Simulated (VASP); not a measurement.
Mg8Si4H4CO16: single point with LDA

Mg8Si4H4CO16, a slab with vacuum:

```xyz
33
Lattice="4.7560 0.0000 0.0000 0.0000 5.9800 0.0000 0.0000 0.0000 26.6477" Properties=species:S:1:pos:R:3 pbc="T T T"
Mg    0.0000    0.0000   10.7721
Mg    2.4151    0.0465   15.8833
Mg    0.0000    2.9900   10.7721
Mg    2.4151    2.9427   15.8829
Mg    4.7417    1.4947   13.6240
Mg    2.3293    4.4850   13.0213
Mg    0.1671    4.4846   17.7770
Mg    2.4184    1.4950    8.5000
Si    2.0284    1.4950   11.7315
Si    4.3990    4.4846   14.8496
Si    2.7276    4.4850    9.8126
Si    0.4029    1.4946   16.9079
O     3.6426    1.4950   11.7070
O     1.2621    4.4847   14.9536
O     1.1134    4.4850    9.8371
O     3.5540    1.4946   16.7612
O     1.1059    1.4945   15.3708
O     3.4319    4.4850   11.3120
O     3.6487    4.4846   16.3630
O     1.3241    1.4950   10.2321
O     1.3198    0.1979   12.4368
O     3.6917    5.7941   14.1623
O     3.4362    3.1879    9.1073
O     1.0601    2.8394   17.5913
O     3.4362    5.7821    9.1073
O     1.0599    0.1498   17.5915
O     1.3198    2.7921   12.4368
O     3.6917    3.1751   14.1624
C    -1.4658    4.4816   19.6882
H    -2.0777    4.4822   20.5964
H    -0.4189    4.4778   20.0357
H    -1.7132    5.3914   19.1194
H    -1.7182    3.5749   19.1166
```

The cell was built by a generator and needn't be a form met in nature.

```yaml
Program: VASP 6.6.1
Task: single point
Functional: LDA
Potentials_or_basis: VASP PAW LDA potentials, release 64 (Mg, Si, O, C, H)
Cutoff: 520 eV
k_mesh: 4 × 3 × 1
Occupations: gaussian, width 0.02 eV
Spin: no spin polarisation
Dipole_correction: yes
Further_INCAR_settings: LREAL = Auto; ALGO = Fast; EDIFF = 1e-07; NBANDS = 90
```

- Largest force: 3.850 eV/Å
- Band gap on the k mesh: 1.96 eV, indirect (least direct gap 2.06 eV)

Forces in eV/Å, atoms in the order of the input:
```
Mg  -0.003 -0.514 -0.246
Mg   0.002  0.005  0.030
Mg  -0.003  0.514 -0.246
Mg   0.003 -0.006  0.030
Mg  -0.018  0.000 -0.008
Mg   0.011  0.000 -0.027
Mg   0.013  0.000 -0.143
Mg   1.257  0.000  3.639
Si   0.400  0.001  0.339
Si  -0.055  0.000  0.041
Si  -0.325  0.000 -0.646
Si   0.084 -0.001 -0.017
O    0.315 -0.001 -0.117
O   -0.054  0.000  0.037
O    0.361  0.000  0.629
O    0.112  0.000 -0.208
O   -0.010  0.000  0.294
O    0.331  0.000  0.055
O    0.089  0.000 -0.271
O   -0.307  0.000 -1.081
O   -0.147 -0.005 -0.001
O    0.066 -0.190  0.162
O   -0.866 -1.915 -0.723
O   -0.178 -0.066 -0.348
O   -0.866  1.915 -0.723
O   -0.178  0.067 -0.348
O   -0.147  0.005 -0.001
O    0.066  0.190  0.161
C    0.132  0.002 -0.141
H   -0.059  0.000  0.097
H    0.130 -0.001  0.051
H   -0.077  0.171 -0.134
H   -0.078 -0.171 -0.135
```

Levels at points of the mesh, in eV from the valence-band top:
| k point | band 64 | band 65 | band 66 | band 67 | band 68 | band 69 | band 70 | band 71 | band 72 | band 73 |
| --- | --- | --- | --- | --- | --- | --- | --- | --- | --- | --- |
| (0.00, 0.00, 0.00) | -0.68 | -0.68 | -0.58 | -0.36 | -0.10 | 1.96 | 3.93 | 4.31 | 5.03 | 5.22 |
| (0.50, 0.00, 0.00) | -0.37 | -0.29 | -0.26 | -0.18 | 0.00 | 2.66 | 4.52 | 5.54 | 5.69 | 6.07 |

Wall time 18 min on 1 thread of Intel(R) Xeon(R) 6975P-C (Granite Rapids), with other jobs on the host, peak memory 0.75 GiB.
